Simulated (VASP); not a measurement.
A convergence study with VASP on TiO$_{2}$ (rutile): one setting is varied, all else stays as given below, so the limit is that of these other settings.

```yaml
crystal:
  lattice:
    - [4.59000, 0.00000, 0.00000]
    - [0.00000, 4.59000, 0.00000]
    - [0.00000, 0.00000, 2.96000]
  atoms:
    - { symbol: Ti, position: [0.00000, 0.00000, 0.00000] }
    - { symbol: Ti, position: [0.50000, 0.50000, 0.50000] }
    - { symbol: O, position: [0.30500, 0.30500, 0.00000] }
    - { symbol: O, position: [0.80500, 0.19500, 0.50000] }
    - { symbol: O, position: [0.19500, 0.80500, 0.50000] }
    - { symbol: O, position: [0.69500, 0.69500, 0.00000] }
```

All values below come from PBEsol GGA, VASP's PBE PAW potentials (set 64) (plane waves; VASP). The tightest run used: 700 eV cut-off, 12×12×16 Γ-centred mesh, Gaussian smearing of 0.050 eV, potentials Ti_sv O.

```json
[
 {"setting": "1×1×1 mesh", "E (eV/atom)": "-8.3642", "pressure (GPa)": "12.71", "largest force (eV/Å)": "5.271", "irreducible k-points": "1"},
 {"setting": "2×2×2 mesh", "E (eV/atom)": "-9.2661", "pressure (GPa)": "0.24", "largest force (eV/Å)": "0.272", "irreducible k-points": "6"},
 {"setting": "2×2×3 mesh", "E (eV/atom)": "-9.3371", "pressure (GPa)": "-1.08", "largest force (eV/Å)": "0.034", "irreducible k-points": "6"}
]
```

Q: These are the cheaper rows. Estimate the results at 12×12×16 mesh, and how far the last row shown lies from them.

A: 
| quantity | tightest run | last row shown is off by |
|---|---|---|
| E (eV/atom) | -9.3524 | 0.0153 |
| pressure (GPa) | -1.32 | 0.23 |
| largest force (eV/Å) | 0.057 | -0.023 |

The compound is TiO2 in the rutile structure. The cell was not relaxed at this level.
